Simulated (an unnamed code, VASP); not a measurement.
# Bi in two plane-wave programs, part 2 of 2

Aim: how closely do two programs agree when they are given the same cell, functional and k mesh? The cell is taken from a series of runs on this material, whose earlier steps may have relaxed, scaled, displaced or heated it; both programs get it as it stands.

VASP 6.6.1 and the unnamed code.

So far: Starting point; VASP: zone-centre phonons, PBE.

## (3) the unnamed code: zone-centre phonons, PBE

Level of this step: the unnamed code beside VASP: Kohn-Sham DFT, plane waves, PBE (unnamed code).

The unnamed code runs on its default PAW (the set named soft_2) files.

The same cell, functional and mesh now go to the unnamed code, which takes its cutoff from its data sets.

input.yaml reads:

```yaml
crystal:
  lattice:
    - [4.3403233605, 0.0, 0.0]
    - [-2.1701616802, 3.7588302908, 0.0]
    - [0.0, 0.0, 27.26]
  atoms:
    - { symbol: Bi, position: [0.3333333333, 0.6666666667, 0.3984945174] }
    - { symbol: Bi, position: [0.6666666667, 0.3333333333, 0.3351811979] }
  periodic: [true, true, false]
kpoints:
  mp_grid: { grid: [9, 9, 1] }
hamiltonian:
  xc: pbe
scf:
  occupations: { method: fixed }
output:
  eigenvalues: true
phonons:
  method: dfpt
  qmesh: [3, 3, 1]
  temperatures: { t_max: 1000, t_step: 50 }
  qpath:
    path:
      - [0.0, 0.0, 0.0]
      - [0.5, 0.0, 0.0]
      - [0.33333333, 0.33333333, 0.0]
      - [0.0, 0.0, 0.0]
    npoints: 10
  isolated: true
  non_analytic_term:
    high_frequency_dielectric_tensor: [[5.0843, 0.0, 0.0], [0.0, 5.0843, 0.0], [0.0, 0.0, 1.1744]]
    born_effective_charges:
      - { species: Bi, tensor: [[0.0, 0.0, 0.0], [0.0, 0.0, 0.0], [0.0, 0.0, 0.0]] }
      - { species: Bi, tensor: [[0.0, 0.0, 0.0], [0.0, 0.0, 0.0], [0.0, 0.0, 0.0]] }
    source: "zone-centre run at this cell"
```

Command:

```sh
dft run input.yaml --threads 8 --pin off --max-ram 14336MiB --backend cpu --events-out ev --progress --plain --runs-dir out
```

Numbers of over 12 decimals in the logs are rounded to 6 here.

What it wrote:

```text
Warning: crystal.symmetry: narrowed to the stabiliser of the run's FFT grids — unitary ops 12 → 6. A phonons.method: dfpt run fills in the rows of the dynamical matrix that it does not solve by its symmetry operations, which is exact only for operations that map its FFT grids onto themselves: filled in by any other, the frequencies could depend on the order in which like atoms are typed, or, by more than the grids' own error, on where the crystal sits among the grids' points. Excluded: 6 operations. The run can therefore solve more perturbations, solve them on more k-points, or both, and cost more. [rest of the remark cut]
Engine: dft, aarch64-unknown-linux-gnu
Pseudopotentials: kind: paw
Pseudopotential: Bi, paw, valence charge 15, recommended cutoff 420 eV (normal), Bi.paw
Functional definition: PBE
  parameter kappa = 0.804
  parameter beta = 0.066725
  exchange = pbe_x(kappa = kappa, mu = beta*pi^2/3)
  correlation = pbe_c(beta = beta)
Crystal: 2 atoms, lattice volume = 444.734 Å³
Basis set: ecut = 420 eV, 8749 PW (Γ), exchange–correlation on 60×60×384 points (8 copies of the dense FFT grid, shifted against one another)
Bands: 19, of which v1, the nominal top of the filled ones, is band 15 counted from 1 (14 counted from 0)
Symmetry: 12 space group operations
k-points: 12 of 81 (irreducible under 6 space group operations, time reversal used)
Non-local potential: Bi, projectors of the file, l = 0: 2, l = 1: 2, l = 2: 2, l = 3: 2
PAW form: soft (Blöchl's): semilocal exchange-correlation on the pseudo side does not see the compensation charge
PAW one-centre angular grid: Bi, 590 points (default); XC on 64 Gauss nodes
Initial density: superposition of atomic densities (neutral atoms: chi_scale 0, normalization atom), corrected by the library's trained network
Initial wavefunctions: pseudopotential atomic-orbital guess
Functional: x = pbe(κ = 0.804, μ = 0.219515), c = pbe(β = 0.066725)
SCF iter   1: F=—  HF=-24792.880563 eV  |F-HF|=—  |Δ(HF+E_count)|=         —  Δρ=4.59e-4  dr2=1.44e-3  ethr=1.77e-3  ⟨swp⟩=8.1  Hψ=1270  notcnv=0  defer=21
preconditioner: auto → Resta (q_TF=auto, 1.741 Å⁻¹)  ε∞=1.5  [insulator: Δε(μ)=0.594 eV  Ē_g=7.454 eV  n_scr=44 (ndim 8)  ℏωp=5.3 eV  f_vac=0.773  ε∞_Penn≈1.5  vacuum switching on, ρ_ref=4.0e-3 e/Å³]
SCF iter   2: F=—  HF=-24792.882374 eV  |F-HF|=—  |Δ(HF+E_count)|=   1.81e-3  Δρ=2.52e-4  dr2=4.07e-4  ethr=4.79e-6  ⟨swp⟩=4.9  Hψ=723  notcnv=0  defer=23
SCF iter   3: F=—  HF=-24792.884173 eV  |F-HF|=—  |Δ(HF+E_count)|=   1.80e-3  Δρ=7.74e-5  dr2=7.75e-5  ethr=1.36e-6  ⟨swp⟩=4.1  Hψ=507  notcnv=0  defer=22
SCF iter   4: F=—  HF=-24792.884156 eV  |F-HF|=—  |Δ(HF+E_count)|=   1.66e-5  Δρ=1.78e-5  dr2=2.41e-6  ethr=2.58e-7  ⟨swp⟩=3.1  Hψ=472  notcnv=0  defer=23
SCF iter   5: F=—  HF=-24792.884324 eV  |F-HF|=—  |Δ(HF+E_count)|=   1.69e-4  Δρ=3.67e-6  dr2=7.29e-8  ethr=8.04e-9  ⟨swp⟩=2.8  Hψ=393  notcnv=0  defer=23
SCF iter   6: F=—  HF=-24792.884325 eV  |F-HF|=—  |Δ(HF+E_count)|=   2.53e-7  Δρ=1.26e-6  dr2=5.31e-9  ethr=2.43e-10  ⟨swp⟩=3.3  Hψ=445  notcnv=0  defer=23
SCF iter   7: F=—  HF=-24792.884325 eV  |F-HF|=—  |Δ(HF+E_count)|=   4.54e-8  Δρ=5.45e-7  dr2=1.42e-9  ethr=1.77e-11  ⟨swp⟩=3.3  Hψ=507  notcnv=0  defer=23
SCF iter   8: F=—  HF=-24792.884325 eV  |F-HF|=—  |Δ(HF+E_count)|=  1.09e-10  Δρ=9.99e-8  dr2=3.20e-11  ethr=4.74e-12  ⟨swp⟩=2.9  Hψ=504  notcnv=0  defer=22
SCF iter   9: F=-24792.884325 eV  HF=-24792.884325 eV  |F-HF|=2.55e-11  |Δ(HF+E_count)|=  6.55e-11  Δρ=2.93e-8  dr2=2.34e-12  ethr=1.00e-12  ⟨swp⟩=24.1  Hψ=2380  notcnv=0
SCF 1 converged in 9 iterations: F = -24792.884325 eV  dr2 = 2.34e-12
  greatest PAW one-centre occupation: 0.987 electrons in one spin orbital (limit 2), on the Bi atom at site 1 (counted from 0), in its partial waves of l = 2
NSCF: frozen V_eff on 12 k-points
NSCF: frozen V_eff on 25 k-points
DFPT response loops at q = (0, 0, 0) (fractional): preconditioner auto → none (the input reference at scf.mixing.eps_inf says where Resta's filter doesn't serve); β = 0.50; Broyden in place of MSR1
NSCF: frozen V_eff on 90 k-points
DFPT response loops at q = (0, 0.333333, 0) (fractional): mixed as the last ones told, above
NSCF: frozen V_eff on 90 k-points
DFPT response loops at q = (0.333333, 0.333333, 0) (fractional): mixed as the last ones told, above
SCF converged after 9 iterations
Free energy (F): -24792.884325 eV
Harris-Foulkes:  -24792.884325 eV  (|F-HF|=2.55e-11)
Internal energy: -24792.884325 eV  (E = F + TS)
E sigma→0 (E₀):  -24792.884325 eV
Fermi energy:    -4.171888 eV
--- Per-component energies (eV) ---
  E_band       = -624.319061
  E_kinetic    = 604.079702
  E_local      = -31481.134186  (includes V_loc(G=0)·N_el)
  E_nonlocal   = 1118.365971
  E_hartree    = 14996.611986
  E_xc         = -301.064327
  E_vxc        = -286.453045  (∫ρ·V_xc dr)
  E_paw        = -21326.627018  (= ΣΔE_a)
  E_vpaw       = -572.400528  (= ΣTr[D̂ρ^β])
  E_aug_tail   = -0.000872  (compensation charges beyond the density's cutoff)
  E_ewald      = 11596.884419
  E_smearing   = -0.000000  (= −TS)
  E_closure    = 0.000000  (closes the sum)
  Σ components = -24792.884325   (vs F -24792.884325, Δ=0.00e0)
--- Band table (eV; the first three rows and the last of 12) ---
  k-point 0: bands = [... 11 lower, -12.5861, -4.9412, -4.1719, -4.1719, -3.5938, -1.6143, -1.6143, -0.3823]
  k-point 1: bands = [... 11 lower, -12.6295, -5.2673, -4.9125, -4.4231, -2.7802, -1.9504, -1.4024, -0.2311]
  k-point 2: bands = [... 11 lower, -12.8001, -6.3583, -4.9641, -4.9091, -3.1317, -1.4433 (-1.4432°), -1.0907, 0.0834]
  k-point 11: bands = [... 11 lower, -14.3080, -7.3278, -6.1397, -6.1397, -2.7767, -1.1319, -1.1319, 1.9054]
  ° read free of the cell's end (the report's vacuum.weakly_bound_levels)
--- Phonons (Γ-DFPT): 4 representative perturbations + reference (Σ response iterations 12) ---
  ASR residual: 2.162e-4 → 0.000e0 eV/Å²; symmetrization residual: 2.330e-5 eV/Å²
  The last average, over the group as it would stand without the narrowing to the FFT grids, took up to 8.882e-16 eV/Å² of the zone centre's force constants
  ASR residual per site (eV/Å²): 2.16e-4 2.16e-4
  Γ frequencies (cm⁻¹): 0.00 0.00 0.00 111.79 111.79 139.71
  non-analytic LO–TO correction: not included (the crystal's symmetry clears its Born effective charges)
--- Phonons (arbitrary-q DFPT): 3 irreducible q on the 3×3×1 mesh ---
  q = [0.0000, 0.0000, 0.0000] (star 1, of the zone-centre solve; hermiticity 6.21e-6, symmetrization 5.35e-11, taken by the last average 2.37e-16): -0.00 -0.00 -0.00 111.79 111.79 139.71
  q = [0.0000, 0.3333, 0.0000] (star 6, 6 solved perturbations on 45 of 81 k-point pairs; hermiticity 1.02e-5, symmetrization 8.95e-10, taken by the last average 1.23e-6): 14.59 23.17 40.04 107.21 110.53 126.51
  q = [0.3333, 0.3333, 0.0000] (star 2, 4 solved perturbations in 128 linear systems a pass and spin channel, the states on 45 of 81 k-point pairs; hermiticity 2.85e-6, symmetrization 7.34e-7, taken by the last average 1.40e-6): 27.35 27.35 43.13 104.38 114.50 114.50
  sum rule: each row above includes the acoustic sum rule's correction from the zone centre's row sums; it moved no ω² by more than (0.53 cm⁻¹)²
  mesh force constants: q→R imaginary residual 0.00e0; ASR residual 2.162e-4 → 0.000e0 eV/Å²; symmetrization residual 6.217e-15 eV/Å²
  interpolated dispersion: 31 rows × 6 modes
  density of states and harmonic sums: on the 18×18×1 q-mesh, interpolated from the force constants of a 3×3×1 supercell (no non-analytic term)
  largest difference from the sums on the solved wave vectors: F 1.27e-1 eV, S 1.55e-4 and C_V 2.79e-5 eV/K
  zero-point energy: 0.026081 eV/cell   skipped modes (ω ≤ 0): 3   left out of the sums: 1.54e-3 of the cell's modes: C_V's classical limit lies that fraction below 3 k_B per atom; for a crystal, a wire or a layer, F and S can be off by more, and a phonons.interpolated_qmesh denser along its periods is the remedy for the sampling
```

The job ended after 54 s (8 threads of Arm Neoverse V1, shared host).

In the SCF lines HF is the Harris–Foulkes energy and dr2 the Hartree energy of the density residual, in eV; the loop may stop once dr2 is under the threshold and the program's other checks hold. Hψ counts applications of the Hamiltonian.

## (4) Differences

Known differences besides the potentials themselves: fixed occupations in the unnamed code, narrow Gaussian smearing in VASP; the unnamed code cuts the interaction across the vacuum, VASP repeats the sheet without a dipole correction; VASP's run holds the zone centre alone; the cutoff is 420 eV in the unnamed code and 500 eV in VASP. Total energies have different zeros and are not compared.

Both answers:

```
                  quantity  unnamed  VASP  difference
optical mode 1 to 2 (cm⁻¹)   111.8  112.2     -0.35 %
     optical mode 3 (cm⁻¹)   139.7  140.5     -0.54 %
```

Modes are paired by rising frequency, not by their patterns, so a pair may set unlike modes beside each other; they are those without the splitting of longitudinal modes. Where the cell holds vacuum, a pressure given here is an average over it and none of the material.

## (5) What came out

- r.m.s. difference of the optical zone-centre modes, each program's sorted by frequency (zone-centre phonons, PBE): 0.55 cm⁻¹
- difference in optical mode 3 (zone-centre phonons, PBE): -0.5 %

What this shows: The r.m.s. difference of the optical zone-centre modes, each program's sorted by frequency is 0.55 cm⁻¹ (zone-centre phonons, PBE). Among the rows given in per cent, the largest difference of the zone-centre phonons, PBE pair is in optical mode 3, -0.5 %. Such differences can come from data sets, numerical settings and the points named under the comparisons, not from the functional's error against experiment.

[Lines on the potential files, build, host, timing and source positions are cut from VASP's logs without a mark.]

[Logs are printed without paths, hosts, clocks, repeated set-up lines and the standing remarks that a program may print on its own settings, such as how far it seeks lower states.]

[Hosts, paths, dates, database ids (printed as entryN), source tags and the programs' standing remarks are cut or masked in the printed files.]

[VASP runs that did not converge can be left out without a line of their own.]
